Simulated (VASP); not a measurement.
# K3Be (Fm-3m) in VASP: further runs

The runs below take K3Be through relaxation of cell and atoms, single point, with r2SCAN.

Program: VASP 6.6.1. These are calculated values, not measurements. Logs are shortened: lines on timing, memory, paths and dates and some standing lists are left out, and cuts for length are marked.

### 1 The cell of the first run

Symmetry: Fm-3m, No. 225, cubic system. Conventional cell: a = 7.760 Å, b = 7.760 Å, c = 7.760 Å, α = 90.00°, β = 90.00°, γ = 90.00°. Be (site symmetry m-3m) has 14 K at 3.36 to 3.88 Å within 4.4 Å. K (site symmetry m-3m) has 8 K at 3.36 Å and 6 Be at 3.88 Å within 4.4 Å. K (site symmetry -43m) has 4 Be at 3.36 Å and 10 K at 3.36 to 3.88 Å within 4.4 Å.

### 2 Relaxation of cell and atoms, r2SCAN

Contents of POSCAR:

```
K3Be
1.0
    0.0000000000      3.8800000000      3.8800000000
    3.8800000000      0.0000000000      3.8800000000
    3.8800000000      3.8800000000      0.0000000000
Be K
1 3
Direct
    0.0000000000      0.0000000000      0.0000000000
    0.5000000000      0.5000000000      0.5000000000
    0.2500000000      0.2500000000      0.2500000000
    0.7500000000      0.7500000000      0.7500000000
```

Contents of INCAR.step1:

```
SYSTEM = K3Be
PREC = Accurate
ENCUT = 660
ISMEAR = -1
SIGMA = 0.1
LREAL = .FALSE.
LASPH = .TRUE.
NELM = 120
GGA = PE
ALGO = Normal
EDIFF = 1E-5
LWAVE = .TRUE.
LCHARG = .FALSE.
GGA_COMPAT = .FALSE.
IBRION = 2
ISIF = 3
EDIFFG = -0.005
NELMIN = 4
NSW = 100
```

Contents of INCAR.step2:

```
SYSTEM = K3Be
PREC = Accurate
ENCUT = 660
EDIFF = 1E-7
ISMEAR = -1
SIGMA = 0.1
LREAL = .FALSE.
LASPH = .TRUE.
NELM = 120
ALGO = Normal
ISIF = 3
LWAVE = .FALSE.
LCHARG = .FALSE.
METAGGA = R2SCAN
LMIXTAU = .TRUE.
IBRION = 2
NSW = 80
EDIFFG = -0.01
ISTART = 1
GGA_COMPAT = .FALSE.
NELMIN = 4
```

Contents of KPOINTS:

```
regular mesh
0
G
  5 5 5
  0 0 0
```

Potentials or basis: VASP PAW PBE potentials, release 64 (Be, K_sv).

Launch:

```console
cat potpaw_PBE.64/Be/POTCAR potpaw_PBE.64/K_sv/POTCAR > POTCAR
cp INCAR.step1 INCAR
mpirun -np 1 vasp_std > vasp.out
cp INCAR.step2 INCAR
mpirun -np 1 vasp_std > vasp.out
```

OUTCAR:

```text
SYSTEM = K3Be
   PREC = Accurate
   ENCUT = 660
   EDIFF = 1E-7
   ISMEAR = -1
   LREAL = .FALSE.
   LASPH = .TRUE.
   NELM = 120
   ISIF = 3
   METAGGA = R2SCAN
   IBRION = 2
   NSW = 80
   EDIFFG = -0.01
   ISTART = 1
   NELMIN = 4

 ion  position               nearest neighbor table
   1  0.000  0.000  0.000-
   2  0.500  0.500  0.500-   3 3.36   4 3.36   3 3.36   3 3.36   3 3.36   4 3.36   4 3.36   4 3.36

   3  0.250  0.250  0.250-   2 3.36   2 3.36   2 3.36   2 3.36
   4  0.750  0.750  0.750-   2 3.36   2 3.36   2 3.36   2 3.36

  LATTYP: Found a face centered cubic cell.
 ALAT       =     7.7600000000

  Lattice vectors:

 A1 = (   0.0000000000,   3.8800000000,   3.8800000000)
 A2 = (   3.8800000000,   0.0000000000,   3.8800000000)
 A3 = (   3.8800000000,   3.8800000000,   0.0000000000)

Analysis of symmetry for initial positions (statically):
=====================================================================
 Subroutine PRICEL returns:
 Original cell was already a primitive cell.

 Routine SETGRP: Setting up the symmetry group for a
 face centered cubic supercell.

 Subroutine GETGRP returns: Found 48 space group operations
 (whereof 48 operations were pure point group operations)
 out of a pool of 48 trial point group operations.

The static configuration has the point symmetry O_h .

Analysis of symmetry for dynamics (positions and initial velocities):
=====================================================================
 Subroutine PRICEL returns:
 Original cell was already a primitive cell.

 Routine SETGRP: Setting up the symmetry group for a
 face centered cubic supercell.

 Subroutine GETGRP returns: Found 48 space group operations
 (whereof 48 operations were pure point group operations)
 out of a pool of 48 trial point group operations.

The dynamic configuration has the point symmetry O_h .

 Subroutine INISYM returns: Found 48 space group operations
 (whereof 48 operations are pure point group operations),
 and found     1 'primitive' translations

----------------------------------------------------------------------------------------

                                     Primitive cell

  volume of cell :     116.8221

  direct lattice vectors                    reciprocal lattice vectors
     0.000000000  3.880000000  3.880000000    -0.128865979  0.128865979  0.128865979
     3.880000000  0.000000000  3.880000000     0.128865979 -0.128865979  0.128865979
     3.880000000  3.880000000  0.000000000     0.128865979  0.128865979 -0.128865979

  length of vectors
     5.487148622  5.487148622  5.487148622     0.223202424  0.223202424  0.223202424

  position of ions in fractional coordinates (direct lattice)
     0.000000000  0.000000000  0.000000000
     0.500000000  0.500000000  0.500000000
     0.250000000  0.250000000  0.250000000
     0.750000000  0.750000000  0.750000000

  ion indices of the primitive-cell ions
   primitive index   ion index
                 1           1
                 2           2
                 3           3
                 4           4

----------------------------------------------------------------------------------------

 KPOINTS: regular mesh

Automatic generation of k-mesh.
 Grid dimensions read from file:
 generate k-points for:    5    5    5

 Generating k-lattice:

  Cartesian coordinates                     Fractional coordinates (reciprocal lattice)
    -0.025773196  0.025773196  0.025773196     0.200000000  0.000000000  0.000000000
     0.025773196 -0.025773196  0.025773196     0.000000000  0.200000000  0.000000000
     0.025773196  0.025773196 -0.025773196     0.000000000  0.000000000  0.200000000

  Length of vectors
     0.044640485  0.044640485  0.044640485

  Shift w.r.t. Gamma in fractional coordinates (k-lattice)
     0.000000000  0.000000000  0.000000000

 Subroutine IBZKPT returns following result:
 ===========================================

 Found     10 irreducible k-points:

 Following reciprocal coordinates:
            Coordinates               Weight
  0.000000  0.000000  0.000000      1.000000
  0.200000  0.000000  0.000000      8.000000
  0.400000  0.000000  0.000000      8.000000
  0.200000  0.200000  0.000000      6.000000
  0.400000  0.200000  0.000000     24.000000
 -0.400000  0.200000  0.000000     24.000000
 -0.200000  0.200000  0.000000     12.000000
  0.400000  0.400000  0.000000      6.000000
 -0.400000  0.400000  0.000000     12.000000
 -0.400000  0.400000  0.200000     24.000000
   k-points           NKPTS =     10   k-points in BZ     NKDIM =     10   number of bands    NBANDS=     18
   number of dos      NEDOS =    301   number of ions     NIONS =      4
   total plane-waves  NPLWV = 110592
   dimension x,y,z NGX =    48 NGY =   48 NGZ =   48
   dimension x,y,z NGXF=    96 NGYF=   96 NGZF=   96
   ions per type =               1   3
   NGX,Y,Z   is equivalent  to a cutoff of  14.54, 14.54, 14.54 a.u.
   NGXF,Y,Z  is equivalent  to a cutoff of  29.09, 29.09, 29.09 a.u.
 SYSTEM =  K3Be
   PREC   = accura    normal or accurate (medium, high low for compatibility)
   ISTART =      1    job   : 0-new  1-cont  2-samecut
   ICHARG =      0    charge: 1-file 2-atom 10-const
   ISPIN  =      1    spin polarized calculation?
   LNONCOLLINEAR =      F non collinear calculations
   LSORBIT =      F    spin-orbit coupling
   LASPH  =      T    aspherical Exc in radial PAW
   ENCUT  =  660.0 eV  48.51 Ry    6.96 a.u.  11.49 11.49 11.49*2*pi/ulx,y,z
   NELM   =    120;   NELMIN=  4; NELMDL=  0     # of ELM steps
   EDIFF  = 0.1E-06   stopping-criterion for ELM
   LREAL  =      F    real-space projection
   EDIFFG = -.1E-01   stopping-criterion for IOM
   NSW    =     80    number of steps for IOM
   IBRION =      2    ionic relax: 0-MD 1-quasi-New 2-CG
   NFREE  =      1    steps in history (QN), initial steepest desc. (CG)
   ISIF   =      3    stress and relaxation
   ISYM   =      2    0-nonsym 1-usesym 2-fastsym
   POTIM  = 0.5000    time-step for ionic-motion
   TEBEG  =    0.0;   TEEND  =   0.0 temperature during run
   PSTRESS=    0.0 pullay stress
   NELECT =      29.0000    total number of electrons
   NUPDOWN=      -1.0000    fix difference up-down
   EMIN   =  10.00;   EMAX   =-10.00  energy-range for DOS
   EFERMI =   0.00;   METHOD = LEGACY
   ISMEAR =    -1;   SIGMA  =   0.10  broadening in eV -4-tet -1-fermi 0-gaus
   EFERMI_NEDOS =   21; number of points for ismear=-14 and -15
   IALGO  =     38    algorithm
   IMIX   =      4    mixing-type and parameters
     AMIX     =   0.40;   BMIX     =  1.00
     AMIX_MAG =   1.60;   BMIX_MAG =  1.00
  volume/ion in A,a.u.               =      29.21       197.09
  Fermi-wavevector in a.u.,A,eV,Ry     =   1.028882  1.944306 14.403116  1.058599
  Thomas-Fermi vector in A             =   2.162902
   LORBIT       =      0    0 simple, 1 ext, 2 COOP (PROOUT), +10 PAW based schemes
   METAGGA = R2SCAN    functional components
   LHFCALC =     F    Hartree Fock is set to
   AEXX    =    0.0000 exact exchange contribution
   IVDW    =     0    specifies the selected vdW correction
   LEPSILON=     F    determine dielectric tensor
   LRPA    =     F    only Hartree local field effects (RPA)
 conjugate gradient relaxation of ions
 non-spin polarized calculation
  energy-cutoff  :      660.00
  volume of cell :      116.82
 maximum number of plane-waves:      4573
 NGX is ok and might be reduce to    48
   NGX = 23   NGY = 23   NGZ = 23

--------------------------------------- Ionic step        1  -------------------------------------------

 number of electron      28.9999999 magnetization

 Free energy of the ion-electron system (eV)
  ---------------------------------------------------
  ext. energy  EPLUGINS =         0.00000000
  ---------------------------------------------------
  free energy    TOTEN  =       -18.96550800 eV

  energy without entropy =      -18.84873591  energy(sigma->0) =      -18.90712195

------------------------ aborting loop because EDIFF is reached ----------------------------------------

  FORCE on cell =-STRESS in cart. coord.  units (eV):
  Direction    XX          YY          ZZ          XY          YZ          ZX
  --------------------------------------------------------------------------------------
  -------------------------------------------------------------------------------------
  Total        4.6112421      4.6112421      4.6112421      0.0000000      0.0000000     -0.0000000
  in kB       63.2416700     63.2416700     63.2416700      0.0000000      0.0000000     -0.0000000
  external PRESSURE =      63.2416700 kB  Pullay stress =       0.0000000 kB

 VOLUME and BASIS-vectors are now :
 -----------------------------------------------------------------------------
  energy-cutoff  :      660.00
  volume of cell :      116.82
      direct lattice vectors                 reciprocal lattice vectors
     0.000000000  3.880000000  3.880000000    -0.128865979  0.128865979  0.128865979
     3.880000000  0.000000000  3.880000000     0.128865979 -0.128865979  0.128865979
     3.880000000  3.880000000  0.000000000     0.128865979  0.128865979 -0.128865979
[... 115 lines left out ...]
 POSITION                                       TOTAL-FORCE (eV/Angst)
 -----------------------------------------------------------------------------------
      0.00000      0.00000      0.00000         0.000000     -0.000000     -0.000000
      4.44280      4.44280      4.44280         0.000000     -0.000000     -0.000000
      2.22140      2.22140      2.22140         0.000000      0.000000      0.000000
      6.66421      6.66421      6.66421        -0.000000     -0.000000     -0.000000
 -----------------------------------------------------------------------------------
    total drift:                               -0.000000     -0.000000     -0.000000

  FREE ENERGIE OF THE ION-ELECTRON SYSTEM (eV)
  ---------------------------------------------------
  free  energy   TOTEN  =       -19.8404816127 eV

  energy  without entropy=      -19.7396652787  energy(sigma->0) =      -19.79007345

--------------------------------------- Ionic step        5  -------------------------------------------

 number of electron      29.0000000 magnetization

 Free energy of the ion-electron system (eV)
  ---------------------------------------------------
  ext. energy  EPLUGINS =         0.00000000
  ---------------------------------------------------
  free energy    TOTEN  =       -19.84196165 eV

  energy without entropy =      -19.74096620  energy(sigma->0) =      -19.79146393

 E-fermi :   0.6468     XC(G=0):  -6.9099

 val. band max:        0.5531413428   @ k =  -0.4000   0.2000   0.0000
 cond. band min:       0.7417204333   @ k =  -0.4000   0.4000   0.2000
 fundamental gap:      0.1885790905
 Fermi energy:         0.6467986717

 k-point     1 :       0.0000    0.0000    0.0000
  band No.  band energies     occupation
      1     -33.2609      2.00000
      2     -32.6500      2.00000
      3     -32.6431      2.00000
      4     -15.9888      2.00000
      5     -15.9888      2.00000
      6     -15.9888      2.00000
[... 10 lines left out ...]
     17       2.0430      0.00000
     18       2.9145      0.00000
[... 209 lines left out ...]
 POSITION                                       TOTAL-FORCE (eV/Angst)
 -----------------------------------------------------------------------------------
      0.00000      0.00000      0.00000        -0.000000     -0.000000      0.000000
      4.48160      4.48160      4.48160        -0.000000     -0.000000      0.000000
      2.24080      2.24080      2.24080         0.000000      0.000000      0.000000
      6.72239      6.72239      6.72239        -0.000000     -0.000000     -0.000000
 -----------------------------------------------------------------------------------
    total drift:                               -0.000000     -0.000000     -0.000000

  FREE ENERGIE OF THE ION-ELECTRON SYSTEM (eV)
  ---------------------------------------------------
  free  energy   TOTEN  =       -19.8419616517 eV

  energy  without entropy=      -19.7409662049  energy(sigma->0) =      -19.79146393

 reached required accuracy - stopping structural energy minimisation
```

Wall time 21 min (1 thread of Intel Xeon 6975P-C (Granite Rapids), shared host); peak memory 0.4 GiB.

What came out:

```
Free energy                           : -19.8420 eV
Relaxed volume                        : 45.01 Å³/atom
Relaxed cell                          : a = 6.338 Å, b = 6.338 Å, c = 6.338 Å, α = 60.00°, β = 60.00°, γ = 60.00°
Space group after relaxing (to 0.1 Å) : Fm-3m (No. 225)
Energy gained by relaxing             : 219.1 meV/atom
Ionic steps                           : 5
Pressure after relaxing               : 0.0 GPa
Band gap on the k mesh                : zero (an odd number of electrons rules out a gap without spin polarisation)
```

The path:
```csv
step,energy change (eV),largest force (eV/Å),pressure (GPa),volume (Å³)
1,0.0000,0.0000,6.32,116.82
2,-0.5717,0.0000,2.91,137.42
3,-0.8497,0.0000,0.65,164.69
4,-0.8750,0.0000,0.17,175.39
5,-0.8765,0.0000,-0.03,180.02
```

Final structure:
```
Be K
1.0
     0.00000    4.48160    4.48160
     4.48160    0.00000    4.48160
     4.48160    4.48160    0.00000
Be K
1 3
Cartesian
  0.0000 0.0000 0.0000
  4.4816 4.4816 4.4816
  2.2408 2.2408 2.2408
  6.7224 6.7224 6.7224
```

Caveat: the volume moved by over 15 % at a fixed basis, so the end points are rough; the PAW data sets were made with another functional, which shifts forces and pressure a little.

### 3 Single point, r2SCAN

This run uses another cell than the first one, of 43.75 Å³/atom.

Contents of POSCAR:

```
K3Be
1.0
    0.0000000000      4.4393787455      4.4393787455
    4.4393787455      0.0000000000      4.4393787455
    4.4393787455      4.4393787455      0.0000000000
Be K
1 3
Direct
    0.0000000000      0.0000000000      0.0000000000
    0.5000000000      0.5000000000      0.5000000000
    0.2500000000      0.2500000000      0.2500000000
    0.7500000000      0.7500000000      0.7500000000
```

Contents of INCAR.step1:

```
ALGO = Normal ; EDIFF = 1E-4
ENCUT = 520 ; GGA = PE
ISMEAR = -1 ; LASPH = True
LCHARG = False ; LREAL = False
LWAVE = True ; NBANDS = 22
NELM = 60 ; PREC = Accurate
SIGMA = 0.1
```

Contents of INCAR.step2:

```
ALGO = Normal ; EDIFF = 1E-6
ENCUT = 520 ; ISIF = 2
ISMEAR = -1 ; ISTART = 1
LASPH = True ; LCHARG = True
LELF = True ; LMIXTAU = True
LREAL = False ; LVHAR = True
LWAVE = False ; METAGGA = R2SCAN
NBANDS = 22 ; NELM = 60
PREC = Accurate ; SIGMA = 0.1
```

Contents of KPOINTS:

```
k-points
0
Gamma
  5 5 5
```

Potentials or basis: VASP PAW PBE potentials, release 64 (Be, K_sv).

Launch:

```console
cat potpaw_PBE.64/Be/POTCAR potpaw_PBE.64/K_sv/POTCAR > POTCAR
cp INCAR.step1 INCAR
mpirun -np 1 vasp_std > vasp.out
cp INCAR.step2 INCAR
mpirun -np 1 vasp_std > vasp.out
```

OUTCAR:

```text
EDIFF = 1E-6
   ENCUT = 520
   ISIF = 2
   ISMEAR = -1
   ISTART = 1
   LASPH = True
   LREAL = False
   METAGGA = R2SCAN
   NELM = 60
   PREC = Accurate

 ion  position               nearest neighbor table
   1  0.000  0.000  0.000-
   2  0.500  0.500  0.500-
   3  0.250  0.250  0.250-
   4  0.750  0.750  0.750-

  LATTYP: Found a face centered cubic cell.
 ALAT       =     8.8787574910
[... 427 lines left out ...]

  FORCE on cell =-STRESS in cart. coord.  units (eV):
  Direction    XX          YY          ZZ          XY          YZ          ZX
  --------------------------------------------------------------------------------------
  -------------------------------------------------------------------------------------
  Total        0.1751459      0.1751459      0.1751459      0.0000000     -0.0000000      0.0000000
  in kB        1.6036661      1.6036661      1.6036661      0.0000000     -0.0000000      0.0000000
  external PRESSURE =       1.6036661 kB  Pullay stress =       0.0000000 kB

 VOLUME and BASIS-vectors are now :
 -----------------------------------------------------------------------------
  energy-cutoff  :      520.00
  volume of cell :      174.98
      direct lattice vectors                 reciprocal lattice vectors
     0.000000000  4.439378746  4.439378746    -0.112628372  0.112628372  0.112628372
     4.439378746  0.000000000  4.439378746     0.112628372 -0.112628372  0.112628372
     4.439378746  4.439378746  0.000000000     0.112628372  0.112628372 -0.112628372

 POSITION                                       TOTAL-FORCE (eV/Angst)
 -----------------------------------------------------------------------------------
      0.00000      0.00000      0.00000        -0.000000      0.000000     -0.000000
      4.43938      4.43938      4.43938        -0.000000      0.000000     -0.000000
      2.21969      2.21969      2.21969         0.000000      0.000000      0.000000
      6.65907      6.65907      6.65907        -0.000000     -0.000000     -0.000000
 -----------------------------------------------------------------------------------
    total drift:                               -0.000000     -0.000000     -0.000000

  FREE ENERGIE OF THE ION-ELECTRON SYSTEM (eV)
  ---------------------------------------------------
  free  energy   TOTEN  =       -19.8440484591 eV

  energy  without entropy=      -19.7431515844  energy(sigma->0) =      -19.79360002
```

OUTCAR.step1:

```text
EDIFF = 1E-4
   ENCUT = 520
   GGA = PE
   ISMEAR = -1
   LASPH = True
   LREAL = False
[... 459 lines left out ...]
      4.43938      4.43938      4.43938         0.000000     -0.000000      0.000000
      2.21969      2.21969      2.21969         0.000000      0.000000     -0.000000
      6.65907      6.65907      6.65907        -0.000000     -0.000000     -0.000000
 -----------------------------------------------------------------------------------
    total drift:                               -0.000000     -0.000000     -0.000000

  FREE ENERGIE OF THE ION-ELECTRON SYSTEM (eV)
  ---------------------------------------------------
  free  energy   TOTEN  =        -4.3641240353 eV

  energy  without entropy=       -4.2654140363  energy(sigma->0) =       -4.31476904
```

Run time: 6.8 min. Hardware: 1 thread of Intel Xeon 8259CL, shared host; peak memory 0.37 GiB.

Results:

```yaml
Free_energy: -19.8440 eV
Pressure: 0.2 GPa
Band_gap_on_the_k_mesh: zero (an odd number of electrons rules out a gap without spin polarisation)
```

Caveat: the PAW data sets were made with another functional, which shifts forces and pressure a little.

(Continued in part 2 of 2.)

The gap in the log of VASP goes by the Fermi energy; the results here count the filled bands.